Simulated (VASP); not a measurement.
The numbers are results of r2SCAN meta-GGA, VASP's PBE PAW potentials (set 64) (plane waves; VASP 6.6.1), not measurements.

VASP input:

File KPOINTS:
```
Automatic
0
G
 9 9 9
```

### INCAR
```
ALGO=Normal
EDIFF=1E-6
EDIFFG=-0.01
ENCUT=400
IBRION=2
ISIF=3
ISMEAR=1
LASPH=T
LCHARG=F
LMAXMIX=4
LMIXTAU=T
LREAL=F
LWAVE=F
METAGGA=R2SCAN
NELM=100
NSW=60
PREC=Accurate
SIGMA=0.1
SYSTEM=RhSb
```

**POSCAR**
```
RhSb
1
    0.0000000000     3.0348000000     3.0348000000
    3.0348000000     0.0000000000     3.0348000000
    3.0348000000     3.0348000000     0.0000000000
Rh Sb
1 1
Direct
  0.0000000000   0.0000000000   0.0000000000
  0.5000000000   0.5000000000   0.5000000000
```

POTCAR, in this order: Rh_pv Sb (PBE.64 set). Program: vasp_std.

Energy and stress use the plane-wave basis of the starting cell. Unless said otherwise, spin-orbit coupling is left out, though it shifts the bands of the heavy elements here.

### Question
Predict the energy per atom (σ→0), volume per atom, band gap (on the k-mesh).

### Answer

| Item | Result |
|---|---|
| energy per atom (σ→0) | -2418.3 kJ/mol of atoms |
| band gap (on the k-mesh) | none (metal, semimetal or under 0.01 eV) |
| volume per atom | 19.50 Å^3/atom |

File OSZICAR:
```
...
DAV:   2    -0.501327419717E+02    0.98507E-02   -0.99508E-02   980   0.369E+00    0.441E-01
DAV:   3    -0.501289021395E+02    0.38398E-02   -0.11400E-02   980   0.128E+00    0.936E-02
DAV:   4    -0.501287353441E+02    0.16680E-03   -0.90012E-04  1004   0.181E-01    0.301E-02
DAV:   5    -0.501287791476E+02   -0.43804E-04   -0.12926E-04   998   0.127E-01    0.259E-02
DAV:   6    -0.501287574510E+02    0.21697E-04   -0.88936E-05  1028   0.786E-02    0.142E-02
DAV:   7    -0.501287969354E+02   -0.39484E-04   -0.38893E-05  1004   0.566E-02    0.366E-03
DAV:   8    -0.501287964444E+02    0.49105E-06   -0.34129E-06   992   0.167E-02
   7 F= -.50128796E+02 E0= -.50128513E+02  d E =-.306870E-03
```

The structure was generated: RhSb was put into the rock salt type (Fm-3m), which need not be its known phase. This run relaxes it. Symmetry was kept, so distortions that lower it aren't found.
